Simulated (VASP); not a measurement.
Level of theory: PBEsol GGA, VASP's PBE PAW potentials (set 64) (plane waves; VASP).

A VASP calculation is set up with these files.

KPOINTS:
```
Automatic mesh
0
Gamma
10 10 6
0 0 0
```

### INCAR
```
# general
SYSTEM  = Er
PREC    = Accurate
ENCUT   = 400
LREAL   = F   # projection in real space or not
LASPH   = T   # aspherical one-centre terms

# electronic loop
EDIFF   = 1E-6   # SCF stop (eV)
NELM    = 100   # most electronic steps
ALGO    = Normal   # blocked Davidson
LMAXMIX = 6

# smearing
ISMEAR  = 1
SIGMA   = 0.1   # width (eV)

# functional
GGA     = PS   # PBEsol

# ions
ISIF    = 2

# output
LWAVE   = F
LCHARG  = F
```

File POSCAR:
```
Er
5.70180
  0.3184257603  -0.5515295170   0.0000000000
  0.3184257603   0.5515295170   0.0000000000
  0.0000000000   0.0000000000   1.0000000000
Er
2
Cartesian
  0.3184257603   0.1838435400   0.2500000000
  0.3184257603  -0.1838435400   0.7500000000
```

POTCAR, in this order: Er_3 (PBE.64 set). Program: vasp_std.

Output

File OSZICAR:
```
       N       E                     dE             d eps       ncg     rms          rms(c)
DAV:   1     0.411146115335E+02    0.41115E+02   -0.77313E+03  2455   0.115E+03
DAV:   2    -0.728844585176E+01   -0.48403E+02   -0.47225E+02  2424   0.493E+02
DAV:   3    -0.967190805393E+01   -0.23835E+01   -0.22219E+01  2624   0.580E+01
DAV:   4    -0.976390314822E+01   -0.91995E-01   -0.83409E-01  2625   0.100E+01
DAV:   5    -0.976835056923E+01   -0.44474E-02   -0.44323E-02  2593   0.178E+00    0.232E+01
DAV:   6    -0.974836086605E+01    0.19990E-01   -0.38082E-02  2480   0.329E+00    0.138E+01
DAV:   7    -0.975021820801E+01   -0.18573E-02   -0.67113E-02  2412   0.437E+00    0.329E-01
DAV:   8    -0.974978653209E+01    0.43168E-03   -0.45293E-03  2412   0.105E+00    0.655E-02
DAV:   9    -0.974979114146E+01   -0.46094E-05   -0.21532E-04  2499   0.194E-01    0.320E-02
DAV:  10    -0.974978586111E+01    0.52803E-05   -0.25755E-05  2480   0.653E-02    0.405E-02
DAV:  11    -0.974978611267E+01   -0.25156E-06   -0.12320E-06  1448   0.189E-02
   1 F= -.97497861E+01 E0= -.97510491E+01  d E =0.378893E-02
```

**OUTCAR**
```
------------------------ aborting loop because EDIFF is reached ----------------------------------------
  FORCE on cell =-STRESS in cart. coord.  units (eV):
  Direction    XX          YY          ZZ          XY          YZ          ZX
  --------------------------------------------------------------------------------------
  Total       -1.6414873     -1.6414869     -2.1122738      0.0000000      0.0000000     -0.0000000
  in kB      -40.3929183    -40.3929068    -51.9778015      0.0000000      0.0000000     -0.0000000
  external PRESSURE =     -44.2545422 kB  Pullay stress =       0.0000000 kB
  volume of cell :       65.11
      direct lattice vectors                 reciprocal lattice vectors
     1.815600000 -3.144711000  0.000000000     0.275391055 -0.158997122  0.000000000
     1.815600000  3.144711000  0.000000000     0.275391055  0.158997122  0.000000000
     0.000000000  0.000000000  5.701800000     0.000000000  0.000000000  0.175383212
 POSITION                                       TOTAL-FORCE (eV/Angst)
 -----------------------------------------------------------------------------------
      1.81560      1.04824      1.42545         0.000000     -0.000000      0.000000
      1.81560     -1.04824      4.27635        -0.000000      0.000000      0.000000
 -----------------------------------------------------------------------------------
    total drift:                                0.000003      0.000092     -0.000012
  FREE ENERGIE OF THE ION-ELECTRON SYSTEM (eV)
  ---------------------------------------------------
  free  energy   TOTEN  =        -9.7497861127 eV

  energy  without entropy=       -9.7535750419  energy(sigma->0) =       -9.75104909
```
(Selected blocks of OUTCAR.)

OUTCAR:
```
 val. band max:        2.5645818774   @ k =   0.4000   0.0000   0.1667

 cond. band min:       2.6058767829   @ k =   0.2000   0.0000   0.1667


 Fermi energy:         2.5661634427

 k-point     1 :       0.0000    0.0000    0.0000
  band No.  band energies     occupation
      1     -22.4573      2.00000
      2     -22.0482      2.00000
      3     -22.0482      2.00000
      4     -21.9677      2.00000
      5     -21.9677      2.00000
      6     -21.9314      2.00000
      7      -2.7944      2.00000
      8       0.3964      2.00000
      9       3.3941     -0.00000
     10       4.4678     -0.00000
     11       4.4694     -0.00000
     12       4.8003      0.00000
     13       5.1350      0.00000

 k-point     2 :       0.1000    0.0000    0.0000
  band No.  band energies     occupation
      1     -22.4418      2.00000
      2     -22.0791      2.00000
      3     -22.0588      2.00000
      4     -22.0005      2.00000
      5     -21.9719      2.00000
      6     -21.9389      2.00000
      7      -2.5721      2.00000
      8       0.6179      2.00000
      9       3.1972     -0.00000
     10       3.9725     -0.00000
     11       4.6817      0.00000
     12       4.8515      0.00000
     13       5.1782      0.00000

 k-point     3 :       0.2000    0.0000    0.0000
  band No.  band energies     occupation
      1     -22.3985      2.00000
      2     -22.1604      2.00000
      3     -22.0855      2.00000
      4     -22.0837      2.00000
      5     -21.9840      2.00000
      6     -21.9613      2.00000
      7      -1.9433      2.00000
      8       1.1866      2.00000
      9       2.7354     -0.03780
     10       3.2785     -0.00000
     11       4.3035     -0.00000
     12       4.9097      0.00000
     13       5.1466      0.00000

 k-point     4 :       0.3000    0.0000    0.0000
  band No.  band energies     occupation
      1     -22.3362      2.00000
      2     -22.2615      2.00000
      3     -22.1820      2.00000
...
```

The 4f electrons are frozen in the core of the lanthanide potential, so the 4f levels and their magnetism are missing. Er is a metal: the "val. band max" and "cond. band min" lines give only the nearest levels below and above the Fermi energy on this k-mesh, not a gap.

The crystal is elemental Er in the hcp structure. The cell was not relaxed at this level. The run is one of a series of settings (GGA = PS against the base run), some of them coarse on purpose.
